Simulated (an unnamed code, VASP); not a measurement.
# Cross-check of AlIn between VASP and the unnamed code

Aim: how closely do two programs agree when they are given the same cell, functional and k mesh? The cell is generated by rule, not measured, and may not be a known phase. The cell is taken from a series of runs on this material, whose earlier steps may have relaxed, scaled, displaced or heated it; both programs get it as it stands.

Calculated with the unnamed code; plane waves, with VASP 6.6.1 beside it; PBE.

The structure was built from a prototype and need not be the compound's stable phase.

**1. The structure**

It takes space group Fm-3m (No. 225, cubic). Conventional cell: a = 5.740 Å, b = 5.740 Å, c = 5.740 Å, α = 90.00°, β = 90.00°, γ = 90.00°. Al has 6 In at 2.87 Å nearest. Nearest to In lie 6 Al at 2.87 Å. Farther neighbours are not listed.

As a file:

```
Al In
1.0
     0.00000    2.87010    2.87010
     2.87010    0.00000    2.87010
     2.87010    2.87010    0.00000
Al In
1 1
Cartesian
  2.8701 2.8701 2.8701
  0.0000 0.0000 0.0000
```

**2. VASP: zone-centre phonons, PBE**

Second derivatives magnify differences that forces hide, and they need a tight electronic threshold.

Lines of VASP's logs that name or quote its potential files are left out.

Contents of INCAR:

```
SYSTEM = AlIn
PREC = Accurate
ENCUT = 500
EDIFF = 1E-08
NELM = 120
ISMEAR = 1
SIGMA = 0.15
LREAL = .FALSE.
ALGO = Normal
GGA = PE
NBANDS = 14
LORBIT = 11
LWAVE = .FALSE.
LCHARG = .FALSE.
ISIF = 2
IBRION = 8
LASPH = .TRUE.
GGA_COMPAT = .FALSE.
KPAR = 2
```

Contents of POSCAR:

```
AlIn
1.0
    0.0000000000      2.8700973988      2.8700973988
    2.8700973988      0.0000000000      2.8700973988
    2.8700973988      2.8700973988      0.0000000000
Al In
1 1
Direct
    0.5000000000      0.5000000000      0.5000000000
    0.0000000000      0.0000000000      0.0000000000
```

Contents of KPOINTS:

```
Automatic mesh
0
Gamma
12 12 12
0 0 0
```

PAW data sets: Al and In_d (PBE family, release 64).

Launch:

```
$ mpirun -np 2 vasp_std
```

Numbers of over 12 decimals in the logs are rounded to 6 here.

Log:

```text
[banner, memory and clock lines left out]
running    2 mpi-ranks, on    1 nodes
 distrk:  each k-point on    1 cores,    2 groups
 distr:  one band on    1 cores,    1 groups

 POSCAR found type information on POSCAR AlIn
 POSCAR found :  2 types and       2 ions
 LDA part: xc-table for (Slater+PW92), standard interpolation
 POSCAR, INCAR and KPOINTS ok, starting setup
 FFT: planning ... GRIDC
 FFT: planning ... GRID_SOFT
 FFT: planning ... GRID
 WAVECAR not read
 entering main loop
       N       E                     dE             d eps       ncg     rms          rms(c)
DAV:   1     0.875913943563E+02    0.87591E+02   -0.70684E+03  2022   0.122E+03
DAV:   2    -0.125997848940E+01   -0.88851E+02   -0.85338E+02  2142   0.284E+02
DAV:   3    -0.565351938259E+01   -0.43935E+01   -0.43685E+01  2574   0.628E+01
DAV:   4    -0.577299159645E+01   -0.11947E+00   -0.11944E+00  2660   0.106E+01
DAV:   5    -0.577806506152E+01   -0.50735E-02   -0.50734E-02  2990   0.175E+00    0.330E+00
DAV:   6    -0.573060807581E+01    0.47457E-01   -0.92045E-02  2562   0.567E+00    0.162E+00
DAV:   7    -0.572288740242E+01    0.77207E-02   -0.23748E-02  2726   0.249E+00    0.348E-01
DAV:   8    -0.572224215266E+01    0.64525E-03   -0.17407E-03  2582   0.580E-01    0.117E-01
DAV:   9    -0.572225301138E+01   -0.10859E-04   -0.11463E-04  2590   0.100E-01    0.476E-02
DAV:  10    -0.572225664247E+01   -0.36311E-05   -0.77508E-06  2548   0.246E-02    0.565E-03
DAV:  11    -0.572225657335E+01    0.69116E-07   -0.50773E-07  2890   0.735E-03    0.498E-03
DAV:  12    -0.572225636559E+01    0.20777E-06   -0.39598E-08  2424   0.232E-03    0.127E-03
DAV:  13    -0.572225643135E+01   -0.65765E-07   -0.25258E-09  1440   0.435E-04    0.358E-04
DAV:  14    -0.572225642869E+01    0.26607E-08   -0.60125E-10  1356   0.224E-04
   1 F= -.57222564E+01 E0= -.57226420E+01  d E =0.115685E-02
 Linear response reoptimize wavefunctions to high precision
DAV:   1    -0.572225642964E+01   -0.94769E-09   -0.12431E-10  1548   0.140E-04
DAV:   2    -0.572225642966E+01   -0.17735E-10   -0.50379E-11  1308   0.795E-05
 Linear response DOF=           2
 Linear response progress:
  Degree of freedom:   1/  2
       N       E                     dE             d eps       ncg     rms          rms(c)
RMM:   1    -0.697893431102E-02   -0.69789E-02    0.54802E-04  8852   0.554E-01
RMM:   2    -0.594096783409E-02    0.10380E-02   -0.69930E-04  8300   0.144E-01    0.422E-02
RMM:   3    -0.596543188854E-02   -0.24464E-04   -0.98349E-05  8437   0.725E-02    0.218E-02
RMM:   4    -0.600228956965E-02   -0.36858E-04   -0.26295E-05  8428   0.378E-02    0.815E-03
RMM:   5    -0.600927303559E-02   -0.69835E-05   -0.38121E-06  8384   0.143E-02    0.275E-03
RMM:   6    -0.600969896625E-02   -0.42593E-06   -0.58795E-07  8803   0.500E-03    0.157E-03
RMM:   7    -0.600955727198E-02    0.14169E-06   -0.10122E-07  8897   0.185E-03    0.199E-04
RMM:   8    -0.601044657313E-02   -0.88930E-06   -0.34376E-08  8676   0.716E-04    0.110E-04
RMM:   9    -0.601042135778E-02    0.25215E-07    0.16864E-08  9231   0.248E-04    0.150E-04
RMM:  10    -0.601039375583E-02    0.27602E-07    0.94413E-09  9166   0.878E-05    0.358E-04
RMM:  11    -0.601033397177E-02    0.59784E-07    0.47044E-09  8553   0.656E-05    0.867E-05
RMM:  12    -0.601033874404E-02   -0.47723E-08    0.12902E-08  9404   0.226E-05    0.158E-05
 first order change of Fermi-energy   0.21923E-04
 force on displaced ion       1 direction 1 :  -3.589   0.000   0.000
 Linear response progress:
  Degree of freedom:   2/  2
       N       E                     dE             d eps       ncg     rms          rms(c)
RMM:   1    -0.232340226294E+00   -0.23234E+00   -0.12624E-01  6048   0.463E+00
RMM:   2    -0.234776360065E+00   -0.24361E-02   -0.82845E-03  7757   0.836E-01    0.428E-02
RMM:   3    -0.234855265584E+00   -0.78906E-04   -0.90541E-04  8221   0.242E-01    0.262E-02
RMM:   4    -0.234802692615E+00    0.52573E-04   -0.66228E-05  8585   0.740E-02    0.142E-02
RMM:   5    -0.234805650955E+00   -0.29583E-05   -0.12290E-05  8666   0.280E-02    0.258E-03
RMM:   6    -0.234808191794E+00   -0.25408E-05   -0.20901E-06  8953   0.101E-02    0.159E-03
RMM:   7    -0.234808755589E+00   -0.56379E-06   -0.29887E-07  8616   0.379E-03    0.441E-04
RMM:   8    -0.234806850615E+00    0.19050E-05   -0.19996E-07  9117   0.166E-03    0.270E-04
RMM:   9    -0.234805586414E+00    0.12642E-05    0.91509E-07  9377   0.691E-04    0.131E-04
RMM:  10    -0.234804929244E+00    0.65717E-06    0.70463E-07  9124   0.328E-04    0.205E-05
RMM:  11    -0.234805139139E+00   -0.20990E-06    0.34580E-07  9343   0.161E-04    0.265E-05
RMM:  12    -0.234805136975E+00    0.21647E-08    0.21860E-07  9253   0.842E-05    0.109E-05
RMM:  13    -0.234805098215E+00    0.38759E-07    0.12707E-07  8865   0.486E-05    0.940E-06
RMM:  14    -0.234805093577E+00    0.46387E-08    0.77583E-08  9117   0.272E-05    0.724E-06
 first order change of Fermi-energy  -0.16950E-04
 force on displaced ion       2 direction 1 :  -3.594   0.000   0.000
 Linear response finished
```

Hardware: 2 MPI ranks of Intel Xeon Platinum 8481C at 2.70GHz (Sapphire Rapids), shared host.

OUTCAR, selected parts (step 2):

```text
ion  position               nearest neighbor table
   1  0.500  0.500  0.500-   2 2.87   2 2.87   2 2.87   2 2.87   2 2.87   2 2.87
   2  0.000  0.000  0.000-   1 2.87   1 2.87   1 2.87   1 2.87   1 2.87   1 2.87

  LATTYP: Found a face centered cubic cell.
 ALAT       =     5.7401947976

 Subroutine GETGRP returns: Found 48 space group operations
 (whereof 48 operations were pure point group operations)

The static configuration has the point symmetry O_h .

 Found     72 irreducible k-points:

   k-points           NKPTS =     72   k-points in BZ     NKDIM =     72   number of bands    NBANDS=     14

   dimension x,y,z NGX =    30 NGY =   30 NGZ =   30
   dimension x,y,z NGXF=    60 NGYF=   60 NGZF=   60

   ENCUT  =  500.0 eV  36.75 Ry    6.06 a.u.   7.40  7.40  7.40*2*pi/ulx,y,z

   NELECT =      16.0000    total number of electrons

 k-points in reciprocal lattice and weights: Automatic mesh
   0.00000000  0.00000000  0.00000000       0.001
   0.08333333  0.00000000  0.00000000       0.005
   0.16666667  0.00000000  0.00000000       0.005
   0.25000000  0.00000000  0.00000000       0.005
   0.33333333  0.00000000  0.00000000       0.005
   0.41666667  0.00000000  0.00000000       0.005
   0.50000000  0.00000000  0.00000000       0.002
   0.08333333  0.08333333  0.00000000       0.003
   0.16666667  0.08333333  0.00000000       0.014
[...]
-0.33333333  0.50000000  0.16666667       0.007
  -0.25000000  0.50000000  0.25000000       0.003

 average (electrostatic) potential at core
       1 -74.3457       2 -94.7734

  Total        0.4058338      0.4058338      0.4058338      0.0000000     -0.0000000      0.0000000
  in kB       13.7511457     13.7511457     13.7511457      0.0000000     -0.0000000      0.0000000
  external PRESSURE =      13.7511457 kB  Pullay stress =       0.0000000 kB

  energy-cutoff  :      500.00
  volume of cell :       47.28
      direct lattice vectors                 reciprocal lattice vectors
     0.000000000  2.870097399  2.870097399    -0.174210116  0.174210116  0.174210116
     2.870097399  0.000000000  2.870097399     0.174210116 -0.174210116  0.174210116
     2.870097399  2.870097399  0.000000000     0.174210116  0.174210116 -0.174210116

 POSITION                                       TOTAL-FORCE (eV/Angst)
 -----------------------------------------------------------------------------------
      2.87010      2.87010      2.87010        -0.000000     -0.000000     -0.000000
      0.00000      0.00000      0.00000         0.000000      0.000000      0.000000
 -----------------------------------------------------------------------------------
    total drift:                               -0.000000      0.000000      0.000000

 Eigenvectors and eigenvalues of the dynamical matrix
 ----------------------------------------------------

   1 f  =    6.337491 THz    39.819631 2PiTHz  211.395950 cm-1    26.209746 meV
             X         Y         Z           dx          dy          dz
      2.870097  2.870097  2.870097    -0.899738    0.000000    0.000000
      0.000000  0.000000  0.000000     0.436431    0.000000    0.000000

   2 f  =    6.337491 THz    39.819631 2PiTHz  211.395950 cm-1    26.209746 meV
             X         Y         Z           dx          dy          dz
      2.870097  2.870097  2.870097     0.000000   -0.899738    0.000000
      0.000000  0.000000  0.000000     0.000000    0.436431    0.000000

   3 f  =    6.337491 THz    39.819631 2PiTHz  211.395950 cm-1    26.209746 meV
             X         Y         Z           dx          dy          dz
      2.870097  2.870097  2.870097     0.000000    0.000000    0.899738
      0.000000  0.000000  0.000000     0.000000    0.000000   -0.436431

   4 f/i=    0.001599 THz     0.010048 2PiTHz    0.053343 cm-1     0.006614 meV
             X         Y         Z           dx          dy          dz
      2.870097  2.870097  2.870097     0.000000    0.436431    0.000000
      0.000000  0.000000  0.000000     0.000000    0.899738    0.000000

   5 f/i=    0.001599 THz     0.010048 2PiTHz    0.053343 cm-1     0.006614 meV
             X         Y         Z           dx          dy          dz
      2.870097  2.870097  2.870097    -0.436431    0.000000    0.000000
      0.000000  0.000000  0.000000    -0.899738    0.000000    0.000000

   6 f/i=    0.001599 THz     0.010048 2PiTHz    0.053343 cm-1     0.006614 meV
             X         Y         Z           dx          dy          dz
      2.870097  2.870097  2.870097     0.000000    0.000000   -0.436431
      0.000000  0.000000  0.000000     0.000000    0.000000   -0.899738

 ELASTIC MODULI CONTR FROM IONIC RELAXATION (kBar)
 Direction    XX          YY          ZZ          XY          YZ          ZX
 --------------------------------------------------------------------------------
 XX           0.0000      0.0000      0.0000      0.0000      0.0000      0.0000
 YY           0.0000      0.0000      0.0000      0.0000      0.0000      0.0000
 ZZ           0.0000      0.0000      0.0000      0.0000      0.0000      0.0000
 XY           0.0000      0.0000      0.0000      0.0000      0.0000      0.0000
 YZ           0.0000      0.0000      0.0000      0.0000      0.0000      0.0000
 ZX           0.0000      0.0000      0.0000      0.0000      0.0000      0.0000
 --------------------------------------------------------------------------------
```

(Part 1 of 2 ends here.)

[Lines on the potential files, build, host, timing and source positions are cut from VASP's logs without a mark.]

[Logs are printed without paths, hosts, clocks, repeated set-up lines and the standing remarks that a program may print on its own settings, such as how far it seeks lower states.]

[Hosts, paths, dates, database ids (printed as entryN), source tags and the programs' standing remarks are cut or masked in the printed files.]

[VASP runs that did not converge can be left out without a line of their own.]
